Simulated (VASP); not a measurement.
```
SrSe
1.0
    0.00000     3.12000     3.12000
    3.12000     0.00000     3.12000
    3.12000     3.12000     0.00000
Sr Se
1 1
Direct
  0.00000   0.00000   0.00000
  0.50000   0.50000   0.50000
```

The numbers are results of PBE GGA, VASP's PBE PAW potentials (set 64) (plane waves; VASP 6.6.1), not measurements. Numerical set-up: 400 eV cut-off, 9×9×9 Monkhorst-Pack mesh, Gaussian smearing of 0.050 eV, potentials Sr_sv Se.

Q: What does the run give for the energy per atom (σ→0), pressure?

A: 
| Quantity | Value |
|---|---|
| energy per atom (σ→0) | -4.632 eV/atom |
| pressure | 1.28 GPa |

Only differences to runs with the same potentials and settings are physical.

The compound is SrSe in the rock salt structure. The cell was not relaxed at this level. The run is one of a series of settings (KPOINTS 9×9×9 Monkhorst-Pack mesh against the base run), some of them coarse on purpose.
